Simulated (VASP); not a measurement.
# LaSi2Os2 in VASP: further runs, part 2 of 2

VASP 6.6.1.

## 4. Single point, PBEsol

INCAR

```
SYSTEM = LaSi2Os2
ALGO = Normal
EDIFF = 1E-7
ENCUT = 520
GGA = PS
ISIF = 2
ISMEAR = 0
LASPH = .True.
LCHARG = .True.
LELF = .True.
LREAL = Auto
LVHAR = .True.
LWAVE = .False.
NBANDS = 66
NELM = 100
PREC = Accurate
SIGMA = 0.1
```

KPOINTS

```
k-points
0
Gamma
  1 1 1
  0 0 0
```

POSCAR

```
LaSi2Os2
1.0
    6.5659557269      0.0000000000      0.0000000000
    0.0000000000      6.5659557269      0.0000000000
    0.0000000000      0.0000000000      6.5659557269
La Os Si
3 6 6
Direct
    0.6956227227      0.6052733471      0.2778993761
    0.7217310316      0.5395794835      0.8095185562
    0.9111151901      0.0502621421      0.0474200578
    0.3674231293      0.3313531328      0.5476040579
    0.7685598578      0.2255744726      0.4129152119
    0.2581813022      0.7535660010      0.3505354126
    0.6001941170      0.0177338997      0.8065124439
    0.1319000670      0.4188072711      0.1930401381
    0.1201004138      0.0971218855      0.4357709858
    0.2950552944      0.9166236037      0.6993915571
    0.8391747111      0.9015476568      0.5845025705
    0.4767094282      0.1093132561      0.2564811689
    0.2817711658      0.7265384048      0.9972411135
    0.0786420167      0.5529787515      0.5666040337
    0.3076577248      0.3418157376      0.8926960893
```

Potentials or basis: VASP PAW PBE potentials, release 64 (La, Os, Si).

Started as:

```
cat potpaw_PBE.64/La/POTCAR potpaw_PBE.64/Os/POTCAR potpaw_PBE.64/Si/POTCAR > POTCAR
mpirun -np 1 vasp_gam > vasp.out
```

OUTCAR:

```text
SYSTEM = LaSi2Os2
   EDIFF = 1E-7
   ENCUT = 520
   GGA = PS
   ISIF = 2
   ISMEAR = 0
   LASPH = .True.
   LREAL = Auto
   NELM = 100
   PREC = Accurate

 ion  position               nearest neighbor table
   1  0.696  0.605  0.278-   5 2.69  11 2.95   6 3.07   2 3.11   8 3.16  14 3.17   4 3.32  13 3.38
                             2 3.52   3 3.58
   2  0.722  0.540  0.810-  14 2.84  11 2.90  15 3.06   1 3.11   4 3.20   7 3.24   5 3.34  13 3.37
                             7 3.52   1 3.52
   3  0.911  0.050  0.047-   7 2.59   5 2.82   9 2.91   8 2.98  12 3.19  11 3.23  13 3.25  15 3.39
                             1 3.58
   4  0.367  0.331  0.548-  15 2.30   9 2.35  14 2.39  12 2.51   8 2.85   5 2.86  10 2.94   7 3.08
[... 302 lines left out ...]
     0.000000000  0.000000000  6.565955727     0.000000000  0.000000000  0.152300753

 POSITION                                       TOTAL-FORCE (eV/Angst)
 -----------------------------------------------------------------------------------
      4.56743      3.97420      1.82468         0.245841      0.660335     -0.120092
      4.73885      3.54285      5.31526        -0.724016     -0.094181     -0.006206
      5.98234      0.33002      0.31136         0.658280      0.144690     -1.486309
      2.41248      2.17565      3.59554         1.353475      1.188445      0.146696
      5.04633      1.48111      2.71118        -0.250237     -0.019924      2.167962
      1.69521      4.94788      2.30160         1.313461      0.787947     -0.074674
      3.94085      0.11644      5.29552         0.543309      0.808213      1.218491
      0.86605      2.74987      1.26749         0.142759      0.552075      0.492130
      0.78857      0.63770      2.86125        -0.925761     -2.127357     -0.017632
      1.93732      6.01851      4.59217        -0.945792     -0.669325     -1.819296
      5.50998      5.91952      3.83782         0.225025      0.580624     -0.660180
      3.13005      0.71775      1.68404        -1.086964     -0.085618     -0.231320
      1.85010      4.77042      6.54784        -0.610043     -0.211294     -0.022984
      0.51636      3.63083      3.72030         0.302448     -0.828044      0.468379
      2.02007      2.24435      5.86140        -0.241785     -0.686587     -0.054966
 -----------------------------------------------------------------------------------
    total drift:                                0.003447     -0.000932      0.004502

  FREE ENERGIE OF THE ION-ELECTRON SYSTEM (eV)
  ---------------------------------------------------
  free  energy   TOTEN  =      -125.3807625856 eV

  energy  without entropy=     -125.3243435443  energy(sigma->0) =     -125.35255306
```

stdout:

```text
POSCAR found type information on POSCAR LaOsSi
 POSCAR found :  3 types and      15 ions
 scaLAPACK will be used
 -----------------------------------------------------------------------------
|                                                                             |
|                                                                             |
|     You enforced a specific xc type in the INCAR file but a different       |
|     I HOPE YOU KNOW WHAT YOU ARE DOING!                                     |
|                                                                             |
 -----------------------------------------------------------------------------

 LDA part: xc-table for (Slater+PW92), standard interpolation
 POSCAR, INCAR and KPOINTS ok, starting setup
 FFT: planning ... GRIDC
 FFT: planning ... GRID_SOFT
 FFT: planning ... GRID
 WAVECAR not read
 entering main loop
```

Run time: 1.7 min. Hardware: 1 thread of Intel Xeon Platinum 8488C (Sapphire Rapids), shared host; peak memory 0.34 GiB.

What came out:

```
Free energy            : -125.3808 eV
Pressure               : 2.2 GPa
Largest force          : 2.320 eV/Å
Band gap on the k mesh : zero (an odd number of electrons rules out a gap without spin polarisation)
```

Forces on the atoms (eV/Å):
```
La   0.246  0.660 -0.120
La  -0.724 -0.094 -0.006
La   0.658  0.145 -1.486
Os   1.353  1.188  0.147
Os  -0.250 -0.020  2.168
Os   1.313  0.788 -0.075
Os   0.543  0.808  1.218
Os   0.143  0.552  0.492
Os  -0.926 -2.127 -0.018
Si  -0.946 -0.669 -1.819
Si   0.225  0.581 -0.660
Si  -1.087 -0.086 -0.231
Si  -0.610 -0.211 -0.023
Si   0.302 -0.828  0.468
Si  -0.242 -0.687 -0.055
```

Levels at points of the mesh, in eV from the Fermi level:
```csv
k point,band 48,band 49,band 50,band 51,band 52,band 53,band 54,band 55,band 56,band 57
"(0.00, 0.00, 0.00)",-0.93,-0.72,-0.69,-0.46,-0.37,0.00,0.39,0.48,0.97,1.20
```

Caveat: the k points lie up to 0.96 Å⁻¹ apart, too coarse for converged energies and pressures of a metal; the PAW data sets were made with another functional, which shifts forces and pressure a little; spin-orbit coupling is left out, which moves the levels of the heavy elements.

## 5. The runs side by side

```tsv
cell	gap on the mesh (eV)	pressure (GPa)	largest force (eV/Å)
as given, atomic positions A	none	2.4	3.71
as given, atomic positions B	none	2.9	3.16
as given, atomic positions C	none	2.2	2.32
```

Alike in all rows: task single point; level PBEsol; potentials or basis VASP PAW PBE potentials, release 64 (La, Os, Si); no spin polarisation; k mesh 1 × 1 × 1; cutoff (eV) 520; smearing gaussian 0.1 eV.

Caveats: all runs use coarse meshes; the PAW data sets were made with another functional, which shifts forces and pressure a little; spin-orbit coupling is left out, which moves the levels of the heavy elements.

Absolute energies hang on the potentials; compare differences alone.
